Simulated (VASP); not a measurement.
# ZrPbO3 (Pm-3m) in VASP: a series of runs, part 2 of 2

VASP 6.6.1.

**3. Single point, PBEsol (the phase reached, in its symmetrised primitive cell)**

INCAR reads:

```
SYSTEM = ZrPbO3
PREC     = Accurate       ! precision mode
ENCUT    = 520            ! plane-wave cutoff, eV
EDIFF    = 1E-7           ! SCF threshold, eV
ISMEAR   = 0              ! smearing method
SIGMA    = 0.01           ! smearing width, eV
LREAL    = .FALSE.        ! projectors in reciprocal space
LASPH    = .TRUE.         ! aspherical terms in the spheres
NELM     = 80             ! most SCF steps
ALGO     = Normal         ! electronic algorithm
ISIF     = 2              ! what is computed and relaxed
LWAVE    = .FALSE.        ! write WAVECAR
LCHARG   = .FALSE.        ! write CHGCAR
GGA      = PS             ! functional
NBANDS   = 55             ! bands
```

KPOINTS reads:

```
regular mesh
0
G
  6 6 6
  0 0 0
```

POSCAR reads:

```
ZrPbO3
1.0
    2.9213342743      1.6866331297      4.8097493716
   -2.9213342743      1.6866331297      4.8097493716
    0.0000000000     -3.3732662594      4.8097493716
Pb Zr O
2 2 6
Direct
    0.2352946019      0.2352946019      0.2352946019
    0.7352946019      0.7352946019      0.7352946019
    0.0053713552      0.0053713552      0.0053713552
    0.5053713552      0.5053713552      0.5053713552
    0.2124440418      0.3131308535      0.7853398513
    0.8131308535      0.7124440418      0.2853398513
    0.2853398513      0.8131308535      0.7124440418
    0.7853398513      0.2124440418      0.3131308535
    0.7124440418      0.2853398513      0.8131308535
    0.3131308535      0.7853398513      0.2124440418
```

Potentials or basis: VASP PAW PBE potentials, release 64 (Pb_d, Zr_sv, O).

Started as:

```console
$ cat potpaw_PBE.64/Pb_d/POTCAR potpaw_PBE.64/Zr_sv/POTCAR potpaw_PBE.64/O/POTCAR > POTCAR
$ mpirun -np 1 vasp_std > vasp.out
```

OUTCAR:

```text
SYSTEM = ZrPbO3
   PREC = Accurate
   ENCUT = 520
   EDIFF = 1E-7
   ISMEAR = 0
   LREAL = .FALSE.
   LASPH = .TRUE.
   NELM = 80
   ISIF = 2
   GGA = PS

 ion  position               nearest neighbor table
   1  0.235  0.235  0.235-  10 2.51   8 2.51   5 2.51   6 2.68   7 2.68   9 2.68   3 3.32   4 3.49
                             4 3.49   4 3.49   3 3.69   3 3.69   3 3.69   4 3.90
   2  0.735  0.735  0.735-   7 2.51   9 2.51   6 2.51   5 2.68  10 2.68   8 2.68   4 3.32   3 3.49
                             3 3.49   3 3.49   4 3.69   4 3.69   4 3.69   3 3.90
[... 1624 lines left out ...]
  external PRESSURE =       2.2795827 kB  Pullay stress =       0.0000000 kB

 VOLUME and BASIS-vectors are now :
 -----------------------------------------------------------------------------
  energy-cutoff  :      520.00
  volume of cell :      142.19
      direct lattice vectors                 reciprocal lattice vectors
     2.921334274  1.686633130  4.809749372     0.171154669  0.098816194  0.069303680
    -2.921334274  1.686633130  4.809749372    -0.171154669  0.098816194  0.069303680
     0.000000000 -3.373266259  4.809749372     0.000000000 -0.197632388  0.069303680

 POSITION                                       TOTAL-FORCE (eV/Angst)
 -----------------------------------------------------------------------------------
      0.00000      0.00000      3.39512         0.000000      0.000000      0.014510
      0.00000      0.00000     10.60975         0.000000      0.000000      0.014510
      0.00000      0.00000      0.07750         0.000000      0.000000      0.028596
      0.00000      0.00000      7.29213         0.000000      0.000000      0.028596
     -0.29414     -1.76271      6.30517        -0.007752     -0.023426     -0.014369
      0.29414      1.61056      8.71005         0.007752     -0.023426     -0.014369
     -1.54185     -0.55055      8.71005         0.016411      0.018426     -0.014369
      1.67362      0.62662      6.30517         0.024163      0.004999     -0.014369
      1.24771     -1.06001      8.71005        -0.024163      0.004999     -0.014369
     -1.37948      1.13609      6.30517        -0.016411      0.018426     -0.014369
 -----------------------------------------------------------------------------------
    total drift:                               -0.000000      0.000000      0.000630

  FREE ENERGIE OF THE ION-ELECTRON SYSTEM (eV)
  ---------------------------------------------------
  free  energy   TOTEN  =       -82.7458200134 eV

  energy  without entropy=      -82.7458200134  energy(sigma->0) =      -82.74582001
```

Wall time 3.6 min (1 thread of Intel Xeon 6975P-C (Granite Rapids), shared host); peak memory 0.43 GiB.

What came out:

```yaml
Free_energy: -82.7458 eV
Pressure: 0.2 GPa
Largest_force: 0.029 eV/Å
Band_gap_on_the_k_mesh: 2.95 eV, direct
```

Forces on the atoms (eV/Å):
```
Pb   0.000  0.000  0.015
Pb   0.000  0.000  0.015
Zr   0.000  0.000  0.029
Zr   0.000  0.000  0.029
O   -0.008 -0.023 -0.014
O    0.008 -0.023 -0.014
O    0.016  0.018 -0.014
O    0.024  0.005 -0.014
O   -0.024  0.005 -0.014
O   -0.016  0.018 -0.014
```

Caveat: the PAW data sets were made with another functional, which shifts forces and pressure a little; spin-orbit coupling is left out, which as a rule narrows the gap of such compounds by several tenths of an eV. A k mesh can miss the band edges.

**4. Single point, PBEsol**

INCAR reads:

```
SYSTEM = ZrPbO3
ALGO = Normal ; EDIFF = 1E-6
ENCUT = 520 ; GGA = PS
ISIF = 2 ; ISMEAR = 0
LASPH = .TRUE. ; LCHARG = .TRUE.
LELF = .TRUE. ; LREAL = .FALSE.
LVHAR = .TRUE. ; LWAVE = .FALSE.
NBANDS = 55 ; NELM = 60
PREC = Accurate ; SIGMA = 0.02
```

KPOINTS reads:

```
k-points
0
G
  8 6 6
  0 0 0
```

POSCAR reads:

```
ZrPbO3
1.0
   -4.1411122054      0.0000000000      0.0000000000
    0.0000000000     -4.1411122054     -4.1411122054
    0.0000000000     -4.1411122054      4.1411122054
Pb Zr O
2 2 6
Direct
    0.0000000000      0.5000000000      0.5000000000
    0.0000000000      0.0000000000      0.0000000000
    0.5000000000      0.0000000000      0.5000000000
    0.5000000000      0.5000000000      0.0000000000
    0.5000000000      0.2451703796      0.2451703796
    0.5000000000      0.7548296204      0.7548296204
    0.5000000000      0.2548296204      0.7451703796
    0.5000000000      0.7451703796      0.2548296204
    0.0000000000      0.0000000000      0.5000000000
    0.0000000000      0.5000000000      0.0000000000
```

Started as:

```console
$ cat potpaw_PBE.64/Pb_d/POTCAR potpaw_PBE.64/Zr_sv/POTCAR potpaw_PBE.64/O/POTCAR > POTCAR
$ mpirun -np 1 vasp_std > vasp.out
```

Wall time 3.5 min (1 thread of Intel Xeon 6975P-C (Granite Rapids), shared host); peak memory 0.46 GiB.

The run converged. Its results:

```yaml
Free_energy: -82.1974 eV
Pressure: 0.2 GPa
Largest_force: 0.074 eV/Å
Band_gap_on_the_k_mesh: 2.33 eV
```

Forces on the atoms (eV/Å):
```
Pb   0.000  0.000  0.000
Pb   0.000  0.000  0.000
Zr   0.000  0.000  0.000
Zr   0.000  0.000  0.000
O    0.000  0.074  0.000
O    0.000 -0.074  0.000
O    0.000  0.000 -0.074
O    0.000  0.000  0.074
O    0.000  0.000  0.000
O    0.000  0.000  0.000
```

Levels at points of the mesh, in eV from the valence-band top:
| k point | band 41 | band 42 | band 43 | band 44 | band 45 | band 46 | band 47 | band 48 |
| --- | --- | --- | --- | --- | --- | --- | --- | --- |
| (0.00, 0.00, 0.00) | -0.39 | -0.39 | -0.39 | 0.00 | 3.68 | 3.68 | 3.69 | 4.31 |
| (0.50, 0.00, 0.00) | -0.04 | -0.03 | -0.03 | -0.02 | 2.35 | 3.73 | 5.09 | 5.09 |
| (0.00, 0.50, 0.00) | -0.61 | -0.61 | -0.60 | -0.60 | 3.89 | 3.89 | 4.57 | 4.57 |
| (0.50, 0.50, 0.00) | -0.66 | -0.66 | -0.40 | -0.40 | 3.87 | 3.87 | 4.11 | 4.11 |
| (0.00, 0.50, 0.50) | -0.43 | -0.43 | -0.02 | -0.02 | 2.33 | 2.33 | 3.73 | 3.73 |
| (0.50, 0.50, 0.50) | -0.76 | -0.76 | 0.00 | 0.00 | 4.24 | 4.24 | 4.45 | 4.45 |

Caveat: the PAW data sets were made with another functional, which shifts forces and pressure a little; spin-orbit coupling is left out, which as a rule narrows the gap of such compounds by several tenths of an eV.

**5. The runs side by side**

```tsv
cell	k mesh	smearing	gap on the mesh (eV)	pressure (GPa)	largest force (eV/Å)
Pm-3m, 14.19 Å³/atom	4 × 4 × 4	gaussian 0.1 eV	2.33	0.4	-
the phase reached, in its symmetrised primitive cell	6 × 6 × 6	gaussian 0.01 eV	2.95	0.2	0.03
P4/mbm, 14.2 Å³/atom	8 × 6 × 6	gaussian 0.02 eV	2.33	0.2	0.07
```

Alike in all rows: task single point; level PBEsol; potentials or basis VASP PAW PBE potentials, release 64 (Pb_d, Zr_sv, O); no spin polarisation; cutoff (eV) 520.

Caveats: the PAW data sets were made with another functional, which shifts forces and pressure a little; spin-orbit coupling is left out, which as a rule narrows the gap of such compounds by several tenths of an eV.

Absolute energies hang on the potentials; compare differences alone.
